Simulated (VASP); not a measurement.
Output of a VASP run:

File OUTCAR:
```
 ion  position               nearest neighbor table
   1  0.000  0.000  0.000-   2 2.77   2 2.77   2 2.87   2 2.87
   2  0.237  0.263  0.263-   1 2.77   1 2.77   1 2.87   1 2.87
  LATTYP: Found a face centered orthorhombic cell.
 ALAT       =     6.5053980000
 B/A-ratio  =     1.0019534547
 C/A-ratio  =     1.0042460123
 Subroutine PRICEL returns:
 Original cell was already a primitive cell.
 Subroutine GETGRP returns: Found  4 space group operations
The static configuration has the point symmetry C_2 .
 The point group associated with its full space group is C_2h.
The dynamic configuration has the point symmetry C_2 .
 Subroutine INISYM returns: Found  4 space group operations
 Subroutine IBZKPT returns following result:
 Found     68 irreducible k-points:

 Following reciprocal coordinates:
            Coordinates               Weight
  0.000000  0.000000  0.000000      1.000000
  0.166667  0.000000  0.000000      4.000000
 -0.000000  0.166667 -0.000000      4.000000
  0.333333  0.000000  0.000000      4.000000
  0.000000  0.333333  0.000000      4.000000
  0.500000  0.000000 -0.000000      2.000000
  0.000000  0.500000  0.000000      2.000000
  0.166667  0.166667  0.000000      2.000000
  0.333333  0.166667  0.000000      4.000000
  0.166667  0.333333  0.000000      4.000000
  0.500000  0.166667  0.000000      4.000000
  0.166667  0.500000  0.000000      4.000000
 -0.333333  0.166667  0.000000      4.000000
  0.166667 -0.333333  0.000000      4.000000
 -0.166667  0.166667 -0.000000      4.000000
  0.333333  0.333333  0.000000      2.000000
  0.500000  0.333333  0.000000      4.000000
  0.333333  0.500000  0.000000      4.000000
 -0.333333  0.333333  0.000000      4.000000
  0.500000  0.500000  0.000000      1.000000
  0.166667  0.000000  0.166667      2.000000
  0.333333  0.000000  0.166667      4.000000
 -0.166667  0.166667 -0.166667      4.000000
  0.500000  0.000000  0.166667      4.000000
 -0.166667  0.333333 -0.166667      4.000000
 -0.333333  0.000000  0.166667      4.000000
 -0.166667  0.500000 -0.166667      4.000000
 -0.166667  0.000000  0.166667      4.000000
  0.000000  0.166667  0.166667      2.000000
  0.333333  0.166667  0.166667      2.000000
  0.000000  0.166667 -0.166667      2.000000
  0.500000  0.166667  0.166667      4.000000
 -0.000000  0.333333 -0.166667      4.000000
 -0.333333  0.166667  0.166667      4.000000
  0.000000  0.500000 -0.166667      4.000000
 -0.166667  0.166667  0.166667      4.000000
  0.000000 -0.333333 -0.166667      4.000000
  0.500000  0.333333  0.166667      2.000000
  0.166667  0.333333 -0.166667      2.000000
 -0.333333  0.333333  0.166667      4.000000
   k-points           NKPTS =     68   k-points in BZ     NKDIM =     68   number of bands    NBANDS=     18
   number of dos      NEDOS =    301   number of ions     NIONS =      2
   total plane-waves  NPLWV =  27000
   dimension x,y,z NGX =    30 NGY =   30 NGZ =   30
   dimension x,y,z NGXF=    60 NGYF=   60 NGZF=   60
   ions per type =               2
   PREC   = accura    normal or accurate (medium, high low for compatibility)
   ISTART =      0    job   : 0-new  1-cont  2-samecut
   ICHARG =      2    charge: 1-file 2-atom 10-const
   ISPIN  =      1    spin polarized calculation?
   LNONCOLLINEAR =      F non collinear calculations
   LSORBIT =      F    spin-orbit coupling
   INIWAV =      1    electr: 0-lowe 1-rand  2-diag
   ENCUT  =  400.0 eV  29.40 Ry    5.42 a.u.   7.52  7.51  7.52*2*pi/ulx,y,z
   NELM   =    100;   NELMIN=  2; NELMDL= -5     # of ELM steps
   EDIFF  = 0.1E-05   stopping-criterion for ELM
   LREAL  =      F    real-space projection
   NLSPLINE    = F    spline interpolate recip. space projectors
   LMAXMIX     =    4 max onsite mixed and CHGCAR
   VOSKOWN=      0    Vosko Wilk Nusair interpolation
   EDIFFG = 0.1E-04   stopping-criterion for IOM
...
```

**OSZICAR**
```
       N       E                     dE             d eps       ncg     rms          rms(c)
DAV:   1     0.193395945442E+03    0.19340E+03   -0.13236E+04  2450   0.191E+03
DAV:   2     0.105152584793E+02   -0.18288E+03   -0.18072E+03  2450   0.405E+02
DAV:   3    -0.710152727804E+01   -0.17617E+02   -0.17544E+02  2764   0.139E+02
DAV:   4    -0.763546097632E+01   -0.53393E+00   -0.53346E+00  2800   0.266E+01
DAV:   5    -0.765578224005E+01   -0.20321E-01   -0.20321E-01  3268   0.470E+00    0.321E+00
DAV:   6    -0.761395664614E+01    0.41826E-01   -0.29706E-02  2896   0.239E+00    0.188E+00
DAV:   7    -0.759381871436E+01    0.20138E-01   -0.52691E-02  2598   0.259E+00    0.172E-01
DAV:   8    -0.759571553487E+01   -0.18968E-02   -0.56716E-03  2644   0.971E-01    0.599E-02
DAV:   9    -0.759615007129E+01   -0.43454E-03   -0.63281E-04  2984   0.171E-01    0.177E-02
DAV:  10    -0.759616311240E+01   -0.13041E-04   -0.38224E-05  2828   0.603E-02    0.591E-03
DAV:  11    -0.759616767442E+01   -0.45620E-05   -0.81788E-06  1958   0.219E-02    0.164E-03
DAV:  12    -0.759616772172E+01   -0.47295E-07   -0.31317E-07  1670   0.843E-03
   1 F= -.75961677E+01 E0= -.75959193E+01  d E =-.496939E-03
```

**OUTCAR**
```
------------------------ aborting loop because EDIFF is reached ----------------------------------------
  FORCE on cell =-STRESS in cart. coord.  units (eV):
  Direction    XX          YY          ZZ          XY          YZ          ZX
  --------------------------------------------------------------------------------------
  Total        1.1072999      1.1682367      1.2212324      0.0000000     -0.8330303      0.0000000
  in kB       25.6168981     27.0266460     28.2526780      0.0000000    -19.2717924      0.0000000
  external PRESSURE =      26.9654074 kB  Pullay stress =       0.0000000 kB
  volume of cell :       69.25
      direct lattice vectors                 reciprocal lattice vectors
     0.000000000  3.266510000  3.252699000    -0.153418800  0.153068566  0.153718497
     3.259053000  0.000000000  3.252699000     0.153418800 -0.153068566  0.153718497
     3.259053000  3.266510000  0.000000000     0.153418800  0.153068566 -0.153718497
 POSITION                                       TOTAL-FORCE (eV/Angst)
 -----------------------------------------------------------------------------------
      0.00000      0.00000      0.00000         0.665377      0.000000     -0.000000
      1.71684      1.63325      1.62635        -0.665377      0.000000      0.000000
 -----------------------------------------------------------------------------------
    total drift:                                0.000053     -0.000001     -0.000001
  FREE ENERGIE OF THE ION-ELECTRON SYSTEM (eV)
  ---------------------------------------------------
  free  energy   TOTEN  =        -7.5961677217 eV

  energy  without entropy=       -7.5956707823  energy(sigma->0) =       -7.59591925
```
(Selected blocks of OUTCAR.)

**POSCAR**
```
Sn
1
    0.0000000000     3.2665100000     3.2526990000
    3.2590530000     0.0000000000     3.2526990000
    3.2590530000     3.2665100000     0.0000000000
Sn
2
Direct
  0.0000000000   0.0000000000   0.0000000000
  0.2366050000   0.2633950000   0.2633950000
```

### Question
Write an INCAR and KPOINTS that could have produced this output.

### Answer
Several could match; the one computed here: the input of the run itself, PBE GGA, plane waves, VASP's PBE PAW potentials (set 64).

### KPOINTS
```
Automatic mesh
0
Gamma
6 6 6
0 0 0
```

**INCAR**
```
SYSTEM=Sn
PREC=Accurate; ENCUT=400; LREAL=.False.
LASPH=.True.
EDIFF=1E-6; NELM=100; ALGO=Normal
LMAXMIX=4
ISMEAR=0; SIGMA=0.05
GGA=PE
ISIF=2
LWAVE=.False.; LCHARG=.False.
```

POTCAR, in this order: Sn_d (PBE.64 set). Program: vasp_std.

The compound is Sn in the diamond structure, grey tin, stable below 13 °C. The cell was not relaxed at this level, atoms are displaced from their ideal sites.
